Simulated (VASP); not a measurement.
# LaGe (Cmcm) in VASP: notebook

Runs on LaGe. Level: PBEsol. Tasks: relaxation of shape and atoms at fixed volume.

Program: VASP 6.6.1. These are calculated values, not measurements. Logs are shortened: lines on timing, memory, paths and dates and some standing lists are left out, and cuts for length are marked.

### 1 The cell of the first run

Symmetry: Cmcm, No. 63, orthorhombic system. Conventional cell: a = 4.500 Å, b = 11.070 Å, c = 4.004 Å, α = 90.00°, β = 90.00°, γ = 90.00°. La (site symmetry m2m) has 7 Ge at 3.09 to 3.28 Å and 8 La at 3.68 to 4.00 Å within 4.1 Å. Within 3.5 Å of Ge (site symmetry m2m) lie 2 Ge at 2.62 Å and 7 La at 3.09 to 3.28 Å.

### 2 Relaxation of shape and atoms at fixed volume, PBEsol (24.93 Å³/atom)

INCAR reads:

```
SYSTEM = LaGe
PREC     = Accurate       ! precision mode
ENCUT    = 500            ! plane-wave cutoff, eV
EDIFF    = 1E-7           ! SCF threshold, eV
ISMEAR   = 0              ! smearing method
SIGMA    = 0.05           ! smearing width, eV
LREAL    = .FALSE.        ! projectors in reciprocal space
LASPH    = .TRUE.         ! aspherical terms in the spheres
NELM     = 200            ! most SCF steps
ALGO     = Normal         ! electronic algorithm
ISIF     = 4              ! what is computed and relaxed
LWAVE    = .FALSE.        ! write WAVECAR
LCHARG   = .FALSE.        ! write CHGCAR
GGA      = PS             ! functional
IBRION   = 2              ! ionic algorithm
NSW      = 60             ! ionic steps
EDIFFG   = -0.01          ! ionic threshold
GGA_COMPAT= .FALSE.      
NELMIN   = 4            
LMAXMIX  = 6              ! l up to which the mixer works
```

KPOINTS reads:

```
regular mesh
0
G
  8 8 8
  0 0 0
```

POSCAR reads:

```
LaGe
1.0
    2.2498150903     -5.5350249048      0.0000000000
    2.2498150903      5.5350249048      0.0000000000
    0.0000000000      0.0000000000      4.0042597269
La Ge
2 2
Direct
    0.8605239234      0.1394760766      0.2500000000
    0.1394760766      0.8605239234      0.7500000000
    0.5766057073      0.4233942927      0.2500000000
    0.4233942927      0.5766057073      0.7500000000
```

Potentials or basis: VASP PAW PBE potentials, release 64 (La, Ge_d).

The run is started by

```console
$ cat potpaw_PBE.64/La/POTCAR potpaw_PBE.64/Ge_d/POTCAR > POTCAR
$ mpirun -np 1 vasp_std > vasp.out
```

OUTCAR:

```text
SYSTEM = LaGe
   PREC = Accurate
   ENCUT = 500
   EDIFF = 1E-7
   ISMEAR = 0
   LREAL = .FALSE.
   LASPH = .TRUE.
   NELM = 200
   ISIF = 4
   GGA = PS
   IBRION = 2
   NSW = 60
   EDIFFG = -0.01
   NELMIN = 4

 ion  position               nearest neighbor table
   1  0.861  0.139  0.250-   4 3.09   4 3.09   4 3.09   4 3.09   3 3.14   3 3.28   3 3.28   2 3.68
                             2 3.68
   2  0.139  0.861  0.750-   3 3.09   3 3.09   3 3.09   3 3.09   4 3.14   4 3.28   4 3.28   1 3.68
                             1 3.68
   3  0.577  0.423  0.250-   4 2.62   4 2.62   2 3.09   2 3.09   2 3.09   2 3.09   1 3.14   1 3.28
                             1 3.28
   4  0.423  0.577  0.750-   3 2.62   3 2.62   1 3.09   1 3.09   1 3.09   1 3.09   2 3.14   2 3.28
                             2 3.28

  LATTYP: Found a base centered orthorhombic cell.
 ALAT       =     4.4996301806
 B/A-ratio  =     2.4602132543
 C/A-ratio  =     0.8899086294

  Lattice vectors:

 A1 = (   2.2498150903,  -5.5350249048,   0.0000000000)
 A2 = (   2.2498150903,   5.5350249048,   0.0000000000)
 A3 = (   0.0000000000,   0.0000000000,   4.0042597269)

Analysis of symmetry for initial positions (statically):
=====================================================================
 Subroutine PRICEL returns:
 Original cell was already a primitive cell.

 Routine SETGRP: Setting up the symmetry group for a
 base centered orthorhombic supercell.

 Subroutine GETGRP returns: Found  8 space group operations
 (whereof  4 operations were pure point group operations)
 out of a pool of  8 trial point group operations.

The static configuration has the point symmetry C_2h.
 The point group associated with its full space group is D_2h.

Analysis of symmetry for dynamics (positions and initial velocities):
=====================================================================
 Subroutine PRICEL returns:
 Original cell was already a primitive cell.

 Routine SETGRP: Setting up the symmetry group for a
 base centered orthorhombic supercell.

 Subroutine GETGRP returns: Found  8 space group operations
 (whereof  4 operations were pure point group operations)
 out of a pool of  8 trial point group operations.

The dynamic configuration has the point symmetry C_2h.
 The point group associated with its full space group is D_2h.

[... 108 lines left out ...]
   ISIF   =      4    stress and relaxation
   ISYM   =      2    0-nonsym 1-usesym 2-fastsym
   POTIM  = 0.5000    time-step for ionic-motion
   TEBEG  =    0.0;   TEEND  =   0.0 temperature during run
   PSTRESS=    0.0 pullay stress
   NELECT =      50.0000    total number of electrons
   NUPDOWN=      -1.0000    fix difference up-down
   EMIN   =  10.00;   EMAX   =-10.00  energy-range for DOS
   EFERMI =   0.00;   METHOD = LEGACY
   ISMEAR =     0;   SIGMA  =   0.05  broadening in eV -4-tet -1-fermi 0-gaus
   EFERMI_NEDOS =   21; number of points for ismear=-14 and -15
   IALGO  =     38    algorithm
   IMIX   =      4    mixing-type and parameters
     AMIX     =   0.40;   BMIX     =  1.00
     AMIX_MAG =   1.60;   BMIX_MAG =  1.00
  volume/ion in A,a.u.               =      24.93       168.25
  Fermi-wavevector in a.u.,A,eV,Ry     =   1.300545  2.457673 23.013119  1.691417
  Thomas-Fermi vector in A             =   2.431737
   LORBIT       =      0    0 simple, 1 ext, 2 COOP (PROOUT), +10 PAW based schemes
   GGA     = PS    functional components
   LHFCALC =     F    Hartree Fock is set to
   AEXX    =    0.0000 exact exchange contribution
   IVDW    =     0    specifies the selected vdW correction
   LEPSILON=     F    determine dielectric tensor
   LRPA    =     F    only Hartree local field effects (RPA)
 conjugate gradient relaxation of ions
 non-spin polarized calculation
 Gauss-broadening in eV      SIGMA  =   0.05
  energy-cutoff  :      500.00
  volume of cell :       99.73
 maximum number of plane-waves:      2552
 NGX is ok and might be reduce to    48
   NGX = 21   NGY = 21   NGZ = 15

--------------------------------------- Ionic step        1  -------------------------------------------

 number of electron      49.9999982 magnetization

 Free energy of the ion-electron system (eV)
  ---------------------------------------------------
  ext. energy  EPLUGINS =         0.00000000
  ---------------------------------------------------
  free energy    TOTEN  =       -23.99181481 eV

  energy without entropy =      -23.98705441  energy(sigma->0) =      -23.98943461

------------------------ aborting loop because EDIFF is reached ----------------------------------------

  FORCE on cell =-STRESS in cart. coord.  units (eV):
  Direction    XX          YY          ZZ          XY          YZ          ZX
  --------------------------------------------------------------------------------------
  -------------------------------------------------------------------------------------
  Total        1.8937139      1.8796234      1.8657981      0.0000000      0.0000000      0.0000000
  in kB       30.4232988     30.1969294     29.9748200      0.0000000      0.0000000      0.0000000
  external PRESSURE =      30.1983494 kB  Pullay stress =       0.0000000 kB
[... 139 lines left out ...]
--------------------------------------- Ionic step        5  -------------------------------------------

 number of electron      49.9999983 magnetization

 Free energy of the ion-electron system (eV)
  ---------------------------------------------------
  ext. energy  EPLUGINS =         0.00000000
  ---------------------------------------------------
  free energy    TOTEN  =       -23.99213310 eV

  energy without entropy =      -23.98737165  energy(sigma->0) =      -23.98975238

 E-fermi :   8.3054     XC(G=0): -10.7519

 val. band max:        8.3049174373   @ k =   0.1250   0.1250   0.2500
 cond. band min:       8.3101090921   @ k =  -0.2500   0.1250   0.1250
 fundamental gap:      0.0051916548
 Fermi energy:         8.3054336034

 k-point     1 :       0.0000    0.0000    0.0000
  band No.  band energies     occupation
      1     -24.1476      2.00000
      2     -23.9681      2.00000
      3     -15.8473      2.00000
      4     -15.7924      2.00000
      5     -15.7391      2.00000
      6     -15.7283      2.00000
[... 781 lines left out ...]
     29      10.1908      0.00000
     30      10.3317      0.00000

 [... further k-points ...]

------------------------ aborting loop because EDIFF is reached ----------------------------------------

  FORCE on cell =-STRESS in cart. coord.  units (eV):
  Direction    XX          YY          ZZ          XY          YZ          ZX
  --------------------------------------------------------------------------------------
  -------------------------------------------------------------------------------------
  Total        1.8358695      1.8523808      1.8575455      0.0000000     -0.0000000      0.0000000
  in kB       29.4940051     29.7592656     29.8422394      0.0000000     -0.0000000      0.0000000
  external PRESSURE =      29.6985034 kB  Pullay stress =       0.0000000 kB
[... 19 lines left out ...]
  FREE ENERGIE OF THE ION-ELECTRON SYSTEM (eV)
  ---------------------------------------------------
  free  energy   TOTEN  =       -23.9921331048 eV

  energy  without entropy=      -23.9873716465  energy(sigma->0) =      -23.98975238

 reached required accuracy - stopping structural energy minimisation
```

CONTCAR:

```text
LaGe
   1.00000000000000
     2.2500026065144230   -5.5374632794985619    0.0000000000000000
     2.2500026065144230    5.5374632794985619   -0.0000000000000000
     0.0000000000000000    0.0000000000000000    4.0021629154705218
  La              Ge
     2     2
Direct
     0.8599810049912533    0.1400189950087466    0.2500000000000000
     0.1400189950087466    0.8599810049912533    0.7500000000000000
     0.5765600081500067    0.4234399918499933    0.2500000000000000
     0.4234399918499933    0.5765600081500067    0.7500000000000000

  0.00000000E+00  0.00000000E+00  0.00000000E+00
  0.00000000E+00  0.00000000E+00  0.00000000E+00
  0.00000000E+00  0.00000000E+00  0.00000000E+00
  0.00000000E+00  0.00000000E+00  0.00000000E+00
```

It took 8.7 min on 1 thread of Intel Xeon 6975P-C (Granite Rapids), shared host; peak memory 0.48 GiB.

What came out:

| Item | Value |
| --- | --- |
| Free energy | -23.9921 eV |
| Energy gained by relaxing | 0.1 meV/atom |
| Ionic steps | 5 |
| Pressure after relaxing | 3.0 GPa |
| Largest force after relaxing | 0.009 eV/Å |
| Band gap on the k mesh | zero (bands 25 and 26 overlap by 1.11 eV) |

Forces in eV/Å, atoms in the order of the input:
```
La   0.000  0.002  0.000
La   0.000 -0.002  0.000
Ge   0.000  0.009  0.000
Ge   0.000 -0.009  0.000
```

The path:
```csv
step,energy change (eV),largest force (eV/Å),pressure (GPa),volume (Å³)
1,0.0000,0.0501,3.02,99.73
2,-0.0002,0.0286,3.00,99.73
3,-0.0003,0.0121,2.98,99.73
4,-0.0003,0.0135,2.97,99.73
5,-0.0003,0.0093,2.97,99.73
```

Final structure:
```xyz
4
Lattice="2.2500 -5.5375 0.0000 2.2500 5.5375 0.0000 0.0000 0.0000 4.0022" Properties=species:S:1:pos:R:3 pbc="T T T"
La    2.2500   -3.9868    1.0005
La    2.2500    3.9868    3.0016
Ge    2.2500   -0.8479    1.0005
Ge    2.2500    0.8479    3.0016
```

Caveat: the PAW data sets were made with another functional, which shifts forces and pressure a little; spin-orbit coupling is left out, which moves the levels of the heavy elements.

### 3 Relaxation of shape and atoms at fixed volume, PBEsol (25.45 Å³/atom)

This run uses another cell than the first one, of 25.45 Å³/atom.

INCAR reads:

```
SYSTEM = LaGe
PREC = Accurate ; ENCUT = 500
EDIFF = 1E-7 ; ISMEAR = 0
SIGMA = 0.05 ; LREAL = .False.
LASPH = .True. ; NELM = 200
ALGO = Normal ; ISIF = 4
LWAVE = .False. ; LCHARG = .False.
GGA = PS ; IBRION = 2
NSW = 60 ; EDIFFG = -0.01
GGA_COMPAT = .False. ; NELMIN = 4
LMAXMIX = 6
```

KPOINTS reads:

```
regular mesh
0
Gamma
  8 8 8
  0 0 0
```

POSCAR reads:

```
LaGe
1.0
    2.2648357022     -5.5719010182      0.0000000000
    2.2648357022      5.5719010182      0.0000000000
    0.0000000000      0.0000000000      4.0336981070
La Ge
2 2
Direct
    0.8611178108      0.1388821892      0.2500000000
    0.1388821892      0.8611178108      0.7500000000
    0.5767837913      0.4232162087      0.2500000000
    0.4232162087      0.5767837913      0.7500000000
```

Potentials or basis: VASP PAW PBE potentials, release 64 (La, Ge_d).

The run is started by

```console
$ cat potpaw_PBE.64/La/POTCAR potpaw_PBE.64/Ge_d/POTCAR > POTCAR
$ mpirun -np 1 vasp_std > vasp.out
```

Run time: 5.7 min. Hardware: 1 thread of Intel Xeon 6975P-C (Granite Rapids), shared host; peak memory 0.48 GiB.

It converged, with:

```
Free energy                  : -24.0209 eV
Energy gained by relaxing    : 0.1 meV/atom
Ionic steps                  : 3
Pressure after relaxing      : 1.4 GPa
Largest force after relaxing : 0.009 eV/Å
Band gap on the k mesh       : zero (bands 25 and 26 overlap by 1.06 eV)
```

Forces on the atoms (eV/Å):
```
La   0.000  0.005  0.000
La   0.000 -0.005  0.000
Ge   0.000  0.009  0.000
Ge   0.000 -0.009  0.000
```

Step by step:
| step | energy change (eV) | largest force (eV/Å) | pressure (GPa) | volume (Å³) |
| --- | --- | --- | --- | --- |
| 1 | 0.0000 | 0.0479 | 1.44 | 101.81 |
| 2 | -0.0002 | 0.0275 | 1.42 | 101.81 |
| 3 | -0.0003 | 0.0094 | 1.40 | 101.81 |

Final structure:
```xyz
4
Lattice="2.2657 -5.5704 0.0000 2.2657 5.5704 0.0000 0.0000 0.0000 4.0332" Properties=species:S:1:pos:R:3 pbc="T T T"
La    2.2657   -4.0183    1.0083
La    2.2657    4.0183    3.0249
Ge    2.2657   -0.8559    1.0083
Ge    2.2657    0.8559    3.0249
```

Levels at points of the mesh, in eV from the Fermi level:
| k point | band 22 | band 23 | band 24 | band 25 | band 26 | band 27 | band 28 | band 29 |
| --- | --- | --- | --- | --- | --- | --- | --- | --- |
| (0.00, 0.00, 0.00) | -1.94 | -1.29 | -1.24 | 0.46 | 0.67 | 1.22 | 1.49 | 1.54 |
| (0.50, 0.00, 0.00) | -2.34 | -2.30 | -1.86 | 0.24 | 0.97 | 1.16 | 1.57 | 1.77 |
| (0.50, 0.50, 0.00) | -1.70 | -1.60 | -0.94 | -0.89 | 0.68 | 1.24 | 1.63 | 1.65 |
| (0.00, 0.00, 0.50) | -2.92 | -2.29 | -2.29 | -0.46 | -0.46 | 1.83 | 1.83 | 1.97 |
| (0.50, 0.00, 0.50) | -2.68 | -1.39 | -1.39 | 0.08 | 0.08 | 1.82 | 1.82 | 2.15 |
| (0.50, 0.50, 0.50) | -3.38 | -1.80 | -1.80 | -0.19 | -0.19 | 1.10 | 1.10 | 1.18 |

Caveat: the PAW data sets were made with another functional, which shifts forces and pressure a little; spin-orbit coupling is left out, which moves the levels of the heavy elements.

The gap in the log of VASP goes by the Fermi energy; the results here count the filled bands.